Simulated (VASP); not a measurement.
Computed with PBEsol GGA, VASP's PBE PAW potentials (set 64) (plane waves; VASP).

VASP input:

INCAR:
```
SYSTEM = AlN
PREC = Accurate; ENCUT = 620; LREAL = .FALSE.
LASPH = .TRUE.
EDIFF = 1E-6; NELM = 100; ALGO = Normal
ISMEAR = 0; SIGMA = 0.05
GGA = PS
IBRION = 2; NSW = 40; ISIF = 3
EDIFFG = -0.02; PSTRESS = 100
LWAVE = .FALSE.; LCHARG = .FALSE.
```

POSCAR:
```
AlN
1.0
  0.0000000000   2.1555002673   2.1555002673
  2.1555002673   0.0000000000   2.1555002673
  2.1555002673   2.1555002673   0.0000000000
Al N
1 1
Cartesian
  0.0000000000   0.0000000000   0.0000000000
  1.0777501336   1.0777501336   1.0777501336
```

### KPOINTS
```
Automatic mesh
0
Gamma
11 11 11
0 0 0
```

POTCAR, in this order: Al N (PBE.64 set). Program: vasp_std.

Task: What does the run give for the energy per atom (σ→0), without the PV term?

Result: 
The energy per atom (σ→0) comes out as -7792 meV/atom. F and E0 in the last line of OSZICAR are enthalpies of the two-atom cell: with PSTRESS set, they include the PV term at 10 GPa.

File OSZICAR:
```
...
DAV:   6    -0.156346866403E+02    0.22634E+01   -0.12277E+01  1048   0.241E+01    0.298E+00
DAV:   7    -0.156021557882E+02    0.32531E-01   -0.11457E-01   992   0.331E+00    0.199E+00
DAV:   8    -0.155847049639E+02    0.17451E-01   -0.18380E-02  1064   0.191E+00    0.387E-01
DAV:   9    -0.155844823245E+02    0.22264E-03   -0.65299E-04  1256   0.220E-01    0.205E-01
DAV:  10    -0.155845260195E+02   -0.43695E-04   -0.11133E-04  1024   0.934E-02    0.502E-02
DAV:  11    -0.155845244731E+02    0.15464E-05   -0.33626E-06  1080   0.174E-02    0.893E-03
DAV:  12    -0.155845246414E+02   -0.16833E-06   -0.16638E-07   544   0.488E-03
   1 F= -.14334370E+02 E0= -.14334370E+02  d E =-.143344E+02
```

The structure was generated: AlN was put into the zinc blende type (F-43m), which need not be its known phase. It was relaxed first under an external pressure of 10 GPa.
